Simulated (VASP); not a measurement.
**A VASP 6.6.1 single-point calculation on LiCl**

INCAR

```
LREAL = .FALSE.
ENCUT = 520
LWAVE = .FALSE.
NELM = 120
SIGMA = 0.5
IBRION = -1
LASPH = .TRUE.
LCHARG = .FALSE.
ISIF = 2
NBANDS = 18
IVDW = 12
ISMEAR = -5
GGA = PE
NSW = 0
EDIFF = 1E-7
PREC = Accurate
```

KPOINTS

```
KPOINTS created by Atomic Simulation Environment
0
Monkhorst-Pack
12 12 4
0 0 0
```

POSCAR

```
Li Cl
 1.0000000000000000
     3.8552422432764977    0.0000000000288675    0.0000000000000000
    -1.9276211216632488    3.3387377204059203    0.0000000000000000
     0.0000000000000000    0.0000000000000000    6.2889062287000002
 Li  Cl
   2   2
Cartesian
 -0.0000000000166668  2.2258251469469021 -0.0057530420382375
  1.9276211216299148  1.1129125734878849  3.1387000723117624
 -0.0000000000166668  2.2258251469469021  2.3640928778007368
  1.9276211216299148  1.1129125734878849  5.5085459921507374
```

The recommended PBE PAW datasets give the neutral cell 20 valence electrons.

Command

```
mpirun -np 1 vasp_std
```

Standard output (part)

```
POSCAR found type information on POSCAR LiCl
 POSCAR found :  2 types and       4 ions
 LDA part: xc-table for (Slater+PW92), standard interpolation
|     EEEEEEE  RRRRRR   RRRRRR   OOOOOOO  RRRRRR      ###     ###     ###     |
|     E        R     R  R     R  O     O  R     R     ###     ###     ###     |
|     E        R     R  R     R  O     O  R     R     ###     ###     ###     |
|     EEEEE    RRRRRR   RRRRRR   O     O  RRRRRR       #       #       #      |
|     E        R    R   R    R   O     O  R    R      ###     ###     ###     |
|     EEEEEEE  R     R  R     R  OOOOOOO  R     R     ###     ###     ###     |
|     IBZKPT: unable to construct a generating k-lattice suitable for use     |
|     with the tetrahedron method                                             |
|     ... use a different smearing method                                     |
|       ---->  I REFUSE TO CONTINUE WITH THIS SICK JOB ... BYE!!! <----       |
```

VASP stopped before the first electronic step.

The run took about 0.9 s on one core of a shared host (Intel Xeon Platinum 8488C).
